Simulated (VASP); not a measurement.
An input for Quantum ESPRESSO's pw.x (written as the equivalent of a VASP run, and not itself run):

```
&CONTROL
  calculation = 'scf'
  pseudo_dir = './pseudo'
  outdir = './out'
  tprnfor = .true.
  tstress = .true.
/
&SYSTEM
  ibrav = 0
  nat = 3
  ntyp = 2
  ecutwfc = 76
  occupations = 'tetrahedra'
  input_dft = 'pbe'
/
&ELECTRONS
  conv_thr = 7.3e-09
  electron_maxstep = 100
/
ATOMIC_SPECIES
  Al 26.982 Al.upf
  B 10.810 B.upf
CELL_PARAMETERS angstrom
     1.5031607   -2.6035503    0.0000000
     1.5031607    2.6035503   -0.0000000
    -0.0000000    0.0000000    3.2922172
ATOMIC_POSITIONS crystal
  Al   1.0000000  1.0000000  1.0000000
  B    0.3333330  0.6666670  0.5000000
  B    0.6666670  0.3333330  0.5000000
K_POINTS automatic
  13 13 10 0 0 0
```

Task: Write the VASP files for the same calculation (PBE).

Result: This is not unique; one that fits is 
**KPOINTS**
```
Automatic
0
Gamma
 13 13 10
```

### INCAR
```
# general
SYSTEM = AlB2
PREC   = Accurate
ENCUT  = 520
LREAL  = F
LASPH  = T

# electronic loop
EDIFF  = 1E-7   # SCF stop (eV)
NELM   = 100   # most electronic steps
ALGO   = Normal   # blocked Davidson

# smearing
ISMEAR = -5   # tetrahedra, Bloechl

# functional
GGA    = PE

# ions
ISIF   = 2

# output
LWAVE  = F
LCHARG = T
LORBIT = 11   # lm-projected
NEDOS  = 601   # DOS grid

# other
LEFG   = T
```

### POSCAR
```
AlB2
1
    1.5031607221    -2.6035502789     0.0000000000
    1.5031607221     2.6035502789    -0.0000000000
   -0.0000000000     0.0000000000     3.2922172012
Al B
1 2
Direct
  1.0000000000   1.0000000000   1.0000000000
  0.3333330000   0.6666670000   0.5000000000
  0.6666670000   0.3333330000   0.5000000000
```

POTCAR, in this order: Al B (PBE.64 set). Program: vasp_std.

What does not carry over: the potentials are each code's own (VASP's PAW set, PseudoDojo norm-conserving files in pw.x), so ENCUT and ecutwfc are chosen apart and not converted; conv_thr bounds pw.x's estimated SCF error, while EDIFF bounds the energy change between steps; the field gradients of LEFG aren't asked of the other code.

The compound is AlB2 in the AlB2 type structure. It was relaxed first.
